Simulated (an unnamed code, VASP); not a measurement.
# TiS2 in two plane-wave programs

One calculation is typed for both programs; each brings its own data sets. How far apart do they land? The cell is taken from a series of runs on this material, whose earlier steps may have relaxed, scaled, displaced or heated it; both programs get it as it stands.

Program: the unnamed code. Level of theory: plane waves, with VASP 6.6.1 beside it; LDA. Results are calculated unless marked as measured.

## Step 1: Set-up

The cell holds 3 atoms: 1 Ti and 2 S. Its edges and angles: a = 3.320 Å, b = 3.295 Å, c = 29.504 Å, α = 90.0°, β = 90.0°, γ = 120.2°. Vacuum lies along c.

## Step 2: VASP: zone-centre phonons, LDA

Second derivatives magnify differences that forces hide, and they need a tight electronic threshold.

Lines of VASP's logs that name or quote its potential files are left out.

INCAR

```
SYSTEM = TiS2
PREC = Accurate
ENCUT = 500
EDIFF = 1E-08
NELM = 120
ISMEAR = 1
SIGMA = 0.2
LREAL = .FALSE.
ALGO = Normal
GGA = PW92
NBANDS = 18
LASPH = .TRUE.
LORBIT = 11
LWAVE = .FALSE.
LCHARG = .FALSE.
ISIF = 2
IBRION = 8
GGA_COMPAT = .FALSE.
NELMDL = -8
KPAR = 2
```

POSCAR

```
TiS2
1.0
    3.3200996716      0.0000000000      0.0000000000
   -1.6600498358      2.8465377521      0.0000000000
    0.0000000000      0.0000000000     29.5040000000
Ti S
1 2
Direct
    0.0000000000      0.0000000000      0.3389370933
    0.3340911794      0.6681823587      0.3871633406
    0.6659088206      0.3318176413      0.2907108460
```

KPOINTS

```
Automatic mesh
0
Gamma
15 15 1
0 0 0
```

PAW data sets: Ti_sv and S (LDA family, release 64).

Started as:

```console
$ mpirun -np 2 vasp_std
```

Numbers of over 12 decimals in the logs are rounded to 6 here.

Log:

```text
[banner, memory and clock lines left out]
running    2 mpi-ranks, on    1 nodes
 distrk:  each k-point on    1 cores,    2 groups
 distr:  one band on    1 cores,    1 groups

 POSCAR found type information on POSCAR TiS
 POSCAR found :  2 types and       3 ions
|                                                                             |
|               ----> ADVICE to this user running VASP <----                  |
|                                                                             |
|     You enforced a specific xc type in the INCAR file but a different       |
|     [... a line on the potential file left out ...]
|     I HOPE YOU KNOW WHAT YOU ARE DOING!                                     |
|                                                                             |

 LDA part: xc-table for (Slater(with rela. corr.)+PW92), standard interpolation
 POSCAR, INCAR and KPOINTS ok, starting setup
 FFT: planning ... GRIDC
 FFT: planning ... GRID_SOFT
 FFT: planning ... GRID
 WAVECAR not read
 entering main loop
       N       E                     dE             d eps       ncg     rms          rms(c)
DAV:   1     0.174719641211E+03    0.17472E+03   -0.10591E+04  2816   0.982E+02
DAV:   2     0.158457957792E+01   -0.17314E+03   -0.16873E+03  3036   0.246E+02
DAV:   3    -0.240420943319E+02   -0.25627E+02   -0.25373E+02  3914   0.875E+01
DAV:   4    -0.251732268413E+02   -0.11311E+01   -0.11292E+01  3184   0.181E+01
DAV:   5    -0.252505100882E+02   -0.77283E-01   -0.77271E-01  3588   0.375E+00
DAV:   6    -0.252513798881E+02   -0.86980E-03   -0.86976E-03  3294   0.469E-01
DAV:   7    -0.252514104449E+02   -0.30557E-04   -0.30557E-04  3578   0.758E-02
DAV:   8    -0.252514107279E+02   -0.28299E-06   -0.28258E-06  3376   0.830E-03    0.152E+01
DAV:   9    -0.228088595947E+02    0.24426E+01   -0.27135E+01  2928   0.459E+01    0.103E+01
DAV:  10    -0.222383695129E+02    0.57049E+00   -0.16170E+01  3036   0.320E+01    0.627E+00
DAV:  11    -0.218954875388E+02    0.34288E+00   -0.37138E+00  2620   0.164E+01    0.252E+00
DAV:  12    -0.218359025470E+02    0.59585E-01   -0.30117E-01  2732   0.480E+00    0.875E-01
DAV:  13    -0.218296916137E+02    0.62109E-02   -0.24811E-02  3038   0.121E+00    0.512E-01
DAV:  14    -0.218308035814E+02   -0.11120E-02   -0.74783E-03  2728   0.589E-01    0.406E-01
[...]
DAV:  25    -0.218292256484E+02   -0.67083E-05   -0.87663E-07  2942   0.679E-03    0.956E-04
DAV:  26    -0.218292272543E+02   -0.16059E-05   -0.41190E-08  3114   0.131E-03    0.933E-04
DAV:  27    -0.218292294070E+02   -0.21527E-05   -0.66853E-08  2450   0.121E-03    0.632E-04
DAV:  28    -0.218292297867E+02   -0.37967E-06   -0.64116E-09  2374   0.491E-04    0.180E-04
DAV:  29    -0.218292299154E+02   -0.12875E-06   -0.21983E-09  1838   0.383E-04    0.113E-04
DAV:  30    -0.218292300508E+02   -0.13538E-06   -0.48529E-10  1794   0.144E-04    0.125E-04
DAV:  31    -0.218292300738E+02   -0.23002E-07   -0.70432E-11  1780   0.974E-05    0.600E-05
DAV:  32    -0.218292300797E+02   -0.58467E-08    0.18223E-10  1472   0.444E-05
   1 F= -.21829230E+02 E0= -.21829552E+02  d E =0.964806E-03
 Linear response reoptimize wavefunctions to high precision
DAV:   1    -0.218292300832E+02   -0.35625E-08    0.18353E-10  1740   0.255E-05
DAV:   2    -0.218292300833E+02   -0.16371E-10    0.21015E-10  1534   0.106E-05
 Linear response DOF=           6
 Linear response progress:
  Degree of freedom:   1/  6
       N       E                     dE             d eps       ncg     rms          rms(c)
RMM:   1    -0.688367636685E+00   -0.68837E+00    0.14860E+01  2327   0.126E+02
RMM:   2    -0.662397569940E+00    0.25970E-01   -0.28035E-01  3937   0.441E+00    0.248E-01
RMM:   3    -0.660252562586E+00    0.21450E-02   -0.23884E-02  4601   0.100E+00    0.127E-01
RMM:   4    -0.660335529938E+00   -0.82967E-04   -0.14884E-02  5339   0.492E-01    0.334E-02
[...]
RMM:  12    -0.659948658827E+00   -0.19700E-05   -0.13770E-05  6158   0.480E-03    0.795E-05
RMM:  13    -0.659949765370E+00   -0.11065E-05   -0.11232E-05  6163   0.373E-03    0.581E-05
RMM:  14    -0.659950454616E+00   -0.68925E-06   -0.93198E-06  5959   0.304E-03    0.339E-05
RMM:  15    -0.659949499274E+00    0.95534E-06   -0.78993E-06  6219   0.260E-03    0.193E-05
RMM:  16    -0.659949849632E+00   -0.35036E-06   -0.69868E-06  5888   0.226E-03    0.143E-05
RMM:  17    -0.659950083871E+00   -0.23424E-06   -0.60671E-06  5778   0.202E-03    0.101E-05
RMM:  18    -0.659950126544E+00   -0.42673E-07   -0.54263E-06  5898   0.182E-03    0.542E-06
RMM:  19    -0.659950285573E+00   -0.15903E-06   -0.49113E-06  5772   0.165E-03    0.643E-06
RMM:  20    -0.659950352164E+00   -0.66591E-07   -0.39341E-06  6201   0.151E-03    0.152E-05
RMM:  21    -0.659950418177E+00   -0.66014E-07   -0.30398E-06  5285   0.140E-03    0.458E-05
RMM:  22    -0.659950447046E+00   -0.28868E-07   -0.26836E-06  6060   0.128E-03    0.559E-05
RMM:  23    -0.659950558417E+00   -0.11137E-06   -0.23163E-06  5438   0.119E-03    0.713E-05
RMM:  24    -0.659950572059E+00   -0.13642E-07   -0.20985E-06  5657   0.113E-03    0.577E-05
RMM:  25    -0.659950523587E+00    0.48471E-07   -0.18470E-06  5928   0.105E-03    0.432E-05
RMM:  26    -0.659950593959E+00   -0.70372E-07   -0.16704E-06  4864   0.970E-04    0.622E-05
[...]
RMM:  15    -0.793780564215E+00    0.92021E-06   -0.93725E-06  5788   0.357E-03    0.217E-04
RMM:  16    -0.793782468160E+00   -0.19039E-05   -0.47451E-06  5422   0.303E-03    0.158E-04
RMM:  17    -0.793780287648E+00    0.21805E-05   -0.47690E-06  5305   0.264E-03    0.135E-04
RMM:  18    -0.793779848440E+00    0.43921E-06   -0.23498E-06  5903   0.213E-03    0.908E-05
RMM:  19    -0.793778319819E+00    0.15286E-05   -0.18223E-06  5368   0.183E-03    0.196E-04
RMM:  20    -0.793778818040E+00   -0.49822E-06   -0.74759E-07  5561   0.156E-03    0.243E-04
RMM:  21    -0.793778837972E+00   -0.19932E-07   -0.43200E-06  5693   0.133E-03    0.275E-04
RMM:  22    -0.793778905907E+00   -0.67935E-07   -0.13542E-06  5370   0.117E-03    0.226E-04
RMM:  23    -0.793778897488E+00    0.84190E-08   -0.23178E-06  5654   0.102E-03    0.225E-04
RMM:  24    -0.793778921179E+00   -0.23691E-07   -0.22368E-06  5848   0.891E-04    0.254E-04
 first order change of Fermi-energy  -0.41089E-03
 force on displaced ion       1 direction 3 :  -0.000  -0.251 -15.576
 Linear response progress:
  Degree of freedom:   4/  6
       N       E                     dE             d eps       ncg     rms          rms(c)
RMM:   1    -0.112681398904E+00   -0.11268E+00   -0.17225E-01 10014   0.200E+00
RMM:   2    -0.956171842799E-01    0.17064E-01   -0.11644E-02  7971   0.653E-01    0.115E-01
RMM:   3    -0.961710184320E-01   -0.55383E-03   -0.13310E-03  8757   0.212E-01    0.535E-02
RMM:   4    -0.965950449486E-01   -0.42403E-03   -0.56976E-04  9758   0.101E-01    0.205E-02
RMM:   5    -0.967473644270E-01   -0.15232E-03   -0.11621E-04 10310   0.457E-02    0.973E-03
RMM:   6    -0.967235845635E-01    0.23780E-04   -0.25932E-05  9841   0.219E-02    0.553E-03
RMM:   7    -0.967269211407E-01   -0.33366E-05   -0.21430E-05  9872   0.117E-02    0.201E-03
RMM:   8    -0.967354539257E-01   -0.85328E-05   -0.86382E-06 10774   0.571E-03    0.110E-03
RMM:   9    -0.967369169940E-01   -0.14631E-05    0.81125E-07 10685   0.290E-03    0.362E-04
RMM:  10    -0.967371086206E-01   -0.19163E-06   -0.18398E-06 10820   0.155E-03    0.963E-05
RMM:  11    -0.967367243860E-01    0.38423E-06   -0.13708E-06 10880   0.860E-04    0.628E-05
RMM:  12    -0.967366630208E-01    0.61365E-07   -0.22759E-06 10966   0.471E-04    0.485E-05
RMM:  13    -0.967365670753E-01    0.95945E-07   -0.63159E-07 10944   0.270E-04    0.301E-05
RMM:  14    -0.967365770796E-01   -0.10004E-07   -0.85362E-07 10994   0.158E-04    0.115E-05
RMM:  15    -0.967366351200E-01   -0.58040E-07   -0.18249E-07 10871   0.993E-05    0.682E-06
RMM:  16    -0.967366345913E-01    0.52873E-09   -0.13003E-07 10987   0.641E-05    0.292E-06
RMM:  17    -0.967366404522E-01   -0.58609E-08   -0.82586E-08 10778   0.453E-05    0.193E-06
 first order change of Fermi-energy  -0.13640E-02
 force on displaced ion       2 direction 1 :  -4.346   0.007  -0.000
 Linear response progress:
  Degree of freedom:   5/  6
       N       E                     dE             d eps       ncg     rms          rms(c)
RMM:   1    -0.112289725270E+00   -0.11229E+00   -0.17263E-01  5674   0.200E+00
RMM:   2    -0.952556608724E-01    0.17034E-01   -0.11588E-02  4518   0.647E-01    0.114E-01
RMM:   3    -0.958152049043E-01   -0.55954E-03   -0.13627E-03  4913   0.212E-01    0.536E-02
RMM:   4    -0.962430651071E-01   -0.42786E-03   -0.55813E-04  5482   0.101E-01    0.210E-02
RMM:   5    -0.963803427925E-01   -0.13728E-03   -0.11336E-04  5432   0.502E-02    0.143E-02
RMM:   6    -0.963902219636E-01   -0.98792E-05   -0.27577E-05  5194   0.286E-02    0.813E-03
RMM:   7    -0.963734379734E-01    0.16784E-04   -0.14765E-05  5765   0.141E-02    0.248E-03
RMM:   8    -0.963810499148E-01   -0.76119E-05   -0.41068E-05  6074   0.653E-03    0.859E-04
RMM:   9    -0.963832801404E-01   -0.22302E-05    0.12789E-05  6054   0.309E-03    0.605E-04
RMM:  10    -0.963845407841E-01   -0.12606E-05   -0.13330E-05  5971   0.172E-03    0.321E-04
RMM:  11    -0.963833219365E-01    0.12188E-05    0.49267E-06  6074   0.975E-04    0.125E-04
RMM:  12    -0.963834034363E-01   -0.81500E-07   -0.75038E-06  6159   0.552E-04    0.973E-05
RMM:  13    -0.963834282781E-01   -0.24842E-07    0.65691E-07  6195   0.311E-04    0.666E-05
RMM:  14    -0.963834684278E-01   -0.40150E-07   -0.16897E-06  6094   0.182E-04    0.208E-05
RMM:  15    -0.963834629674E-01    0.54605E-08   -0.37756E-08  6226   0.111E-04    0.728E-06
 first order change of Fermi-energy  -0.26802E-01
 force on displaced ion       2 direction 2 :  -0.000  -4.311  -0.118
 Linear response progress:
  Degree of freedom:   6/  6
       N       E                     dE             d eps       ncg     rms          rms(c)
RMM:   1    -0.170434071661E+00   -0.17043E+00   -0.17351E-01  5700   0.211E+00
RMM:   2    -0.151019955692E+00    0.19414E-01   -0.12582E-02  4697   0.644E-01    0.189E-01
RMM:   3    -0.151378095135E+00   -0.35814E-03   -0.15015E-03  4408   0.274E-01    0.140E-01
RMM:   4    -0.151474178118E+00   -0.96083E-04   -0.76731E-04  4649   0.214E-01    0.736E-02
RMM:   5    -0.151581068747E+00   -0.10689E-03   -0.28779E-04  4817   0.108E-01    0.282E-02
RMM:   6    -0.151616497709E+00   -0.35429E-04   -0.11712E-04  5531   0.560E-02    0.183E-02
RMM:   7    -0.151581492157E+00    0.35006E-04   -0.25685E-05  5654   0.290E-02    0.934E-03
RMM:   8    -0.151572922650E+00    0.85695E-05   -0.82174E-06  5447   0.152E-02    0.342E-03
RMM:   9    -0.151583671406E+00   -0.10749E-04   -0.12352E-05  5836   0.789E-03    0.194E-03
RMM:  10    -0.151579627000E+00    0.40444E-05    0.80535E-06  5756   0.438E-03    0.491E-04
RMM:  11    -0.151578480225E+00    0.11468E-05   -0.11888E-05  6033   0.230E-03    0.354E-04
RMM:  12    -0.151577249507E+00    0.12307E-05   -0.62288E-07  5999   0.116E-03    0.784E-05
RMM:  13    -0.151576775478E+00    0.47403E-06   -0.36313E-06  5836   0.656E-04    0.754E-05
RMM:  14    -0.151576238883E+00    0.53660E-06   -0.37788E-07  5916   0.385E-04    0.556E-05
RMM:  15    -0.151576175632E+00    0.63251E-07   -0.11542E-06  5625   0.290E-04    0.620E-05
RMM:  16    -0.151576071530E+00    0.10410E-06    0.70427E-08  5832   0.199E-04    0.327E-05
RMM:  17    -0.151576004022E+00    0.67508E-07   -0.38967E-07  6010   0.114E-04    0.188E-05
RMM:  18    -0.151576016235E+00   -0.12213E-07   -0.19325E-07  5868   0.839E-05    0.113E-05
RMM:  19    -0.151576023419E+00   -0.71840E-08   -0.43587E-08  5326   0.768E-05    0.944E-06
 first order change of Fermi-energy  -0.37851E+00
 force on displaced ion       2 direction 3 :   0.000  -0.098 -10.455
 Linear response finished
```

Parts of OUTCAR (step 2):

```text
ion  position               nearest neighbor table
   1  0.000  0.000  0.339-   3 2.38   2 2.38   3 2.38   2 2.38   3 2.38   2 2.38
   2  0.334  0.668  0.387-   1 2.38   1 2.38   1 2.38
   3  0.666  0.332  0.291-   1 2.38   1 2.38   1 2.38

  LATTYP: Found a base centered orthorhombic cell.
 ALAT       =     3.3200996716
 B/A-ratio  =     1.7147302995
 C/A-ratio  =     8.8864802019

 Subroutine GETGRP returns: Found  4 space group operations
 (whereof  2 operations were pure point group operations)

The static configuration has the point symmetry C_1h.
 The point group associated with its full space group is C_2h.

 Found     64 irreducible k-points:

   k-points           NKPTS =     64   k-points in BZ     NKDIM =     64   number of bands    NBANDS=     18

   dimension x,y,z NGX =    24 NGY =   24 NGZ =  216
   dimension x,y,z NGXF=    48 NGYF=   48 NGZF=  432

   ENCUT  =  500.0 eV  36.75 Ry    6.06 a.u.   6.05  6.01 53.79*2*pi/ulx,y,z

   NELECT =      24.0000    total number of electrons

 k-points in reciprocal lattice and weights: Automatic mesh
   0.00000000  0.00000000  0.00000000       0.004
   0.06666667  0.00000000  0.00000000       0.018
   0.13333333  0.00000000  0.00000000       0.018
   0.20000000 -0.00000000  0.00000000       0.018
   0.26666667  0.00000000  0.00000000       0.018
   0.33333333  0.00000000  0.00000000       0.018
   0.40000000  0.00000000  0.00000000       0.018
   0.46666667  0.00000000  0.00000000       0.018
   0.00000000  0.06666667  0.00000000       0.009
[...]
0.00000000  0.46666667  0.00000000       0.009
   0.06666667  0.46666667  0.00000000       0.009

 average (electrostatic) potential at core
       1 -85.0007       2 -95.1935       3 -95.1935

  Total        0.0641859      0.4577446     -0.0130812      0.0000000      0.0003033      0.0000000
  in kB        0.3688086      2.6301761     -0.0751638      0.0000000      0.0017427      0.0000000
  external PRESSURE =       0.9746070 kB  Pullay stress =       0.0000000 kB

  energy-cutoff  :      500.00
  volume of cell :      278.84
      direct lattice vectors                 reciprocal lattice vectors
     3.320099672  0.000000000  0.000000000     0.301195777  0.175651983  0.000000000
    -1.660049836  2.846537752  0.000000000     0.000000000  0.351303965  0.000000000
     0.000000000  0.000000000 29.504000000     0.000000000  0.000000000  0.033893709

 POSITION                                       TOTAL-FORCE (eV/Angst)
 -----------------------------------------------------------------------------------
      0.00000      0.00000     10.00000         0.000000      0.000000      0.000000
      0.00000      1.90201     11.42287         0.000000      0.000186      0.004937
      1.66005      0.94453      8.57713         0.000000     -0.000186     -0.004937
 -----------------------------------------------------------------------------------
    total drift:                                0.000000      0.000001      0.000013

 Eigenvectors and eigenvalues of the dynamical matrix
 ----------------------------------------------------

   1 f  =   11.790069 THz    74.079191 2PiTHz  393.274383 cm-1    48.759787 meV
             X         Y         Z           dx          dy          dz
      0.000000  0.000000 10.000000     0.000000   -0.015371   -0.756253
      0.000000  1.902006 11.422867     0.000000    0.009710    0.462416
      1.660050  0.944531  8.577133    -0.000000    0.009710    0.462416

   2 f  =    9.996605 THz    62.810522 2PiTHz  333.450853 cm-1    41.342618 meV
             X         Y         Z           dx          dy          dz
      0.000000  0.000000 10.000000     0.000000   -0.000000   -0.000000
      0.000000  1.902006 11.422867     0.000000    0.009733    0.707040
      1.660050  0.944531  8.577133    -0.000000   -0.009733   -0.707040

   3 f  =    7.368951 THz    46.300487 2PiTHz  245.801762 cm-1    30.475521 meV
             X         Y         Z           dx          dy          dz
      0.000000  0.000000 10.000000     0.000000   -0.000000   -0.000000
      0.000000  1.902006 11.422867     0.000000    0.707040   -0.009733
      1.660050  0.944531  8.577133    -0.000000   -0.707040    0.009733

   4 f  =    7.349821 THz    46.180287 2PiTHz  245.163640 cm-1    30.396404 meV
             X         Y         Z           dx          dy          dz
      0.000000  0.000000 10.000000    -0.000000   -0.000000   -0.000000
      0.000000  1.902006 11.422867    -0.707107    0.000000   -0.000000
      1.660050  0.944531  8.577133     0.707107   -0.000000    0.000000

   5 f  =    5.388097 THz    33.854410 2PiTHz  179.727559 cm-1    22.283367 meV
             X         Y         Z           dx          dy          dz
      0.000000  0.000000 10.000000     0.760590    0.000000    0.000000
      0.000000  1.902006 11.422867    -0.459076   -0.000000    0.000000
      1.660050  0.944531  8.577133    -0.459076   -0.000000    0.000000

   6 f  =    5.170234 THz    32.485539 2PiTHz  172.460447 cm-1    21.382361 meV
             X         Y         Z           dx          dy          dz
      0.000000  0.000000 10.000000     0.000000   -0.757603    0.015887
      0.000000  1.902006 11.422867    -0.000000    0.461310   -0.009287
      1.660050  0.944531  8.577133    -0.000000    0.461310   -0.009287

   7 f/i=    0.005133 THz     0.032251 2PiTHz    0.171214 cm-1     0.021228 meV
             X         Y         Z           dx          dy          dz
      0.000000  0.000000 10.000000     0.000000   -0.017455   -0.653869
      0.000000  1.902006 11.422867     0.000000   -0.013838   -0.534681
      1.660050  0.944531  8.577133     0.000000   -0.013838   -0.534681

   8 f/i=    0.009562 THz     0.060080 2PiTHz    0.318953 cm-1     0.039545 meV
             X         Y         Z           dx          dy          dz
      0.000000  0.000000 10.000000     0.000000    0.652302   -0.016865
      0.000000  1.902006 11.422867     0.000000    0.535637   -0.014197
      1.660050  0.944531  8.577133     0.000000    0.535637   -0.014197

   9 f/i=    0.032443 THz     0.203843 2PiTHz    1.082170 cm-1     0.134172 meV
             X         Y         Z           dx          dy          dz
      0.000000  0.000000 10.000000     0.649232   -0.000000    0.000000
      0.000000  1.902006 11.422867     0.537819   -0.000000    0.000000
      1.660050  0.944531  8.577133     0.537819   -0.000000    0.000000

 ELASTIC MODULI CONTR FROM IONIC RELAXATION (kBar)
 Direction    XX          YY          ZZ          XY          YZ          ZX
 --------------------------------------------------------------------------------
 XX         -97.5276    -69.2420   -158.6166      0.0000     50.9597     -0.0000
 YY         -69.2420   -102.9460   -162.5637     -0.0000    -55.2229      0.0000
 ZZ        -158.6166   -162.5637   -304.3580      0.0000     -2.0046     -0.0000
 XY           0.0000     -0.0000      0.0000    -17.8203     -0.0000     50.5462
 YZ          50.9597    -55.2229     -2.0046     -0.0000   -181.9556      0.0000
 ZX          -0.0000      0.0000     -0.0000     50.5462      0.0000   -143.3711
 --------------------------------------------------------------------------------
```

This run has no spin polarisation, so a moment on Ti, if there is one, isn't seen. Energies printed during the response cycles are not total energies of the cell.

(Part 1 of 2 ends here.)

[Lines on the potential files, build, host, timing and source positions are cut from VASP's logs without a mark.]

[Logs are printed without paths, hosts, clocks, repeated set-up lines and the standing remarks that a program may print on its own settings, such as how far it seeks lower states.]

[Hosts, paths, dates, database ids (printed as entryN), source tags and the programs' standing remarks are cut or masked in the printed files.]

[VASP runs that did not converge can be left out without a line of their own.]
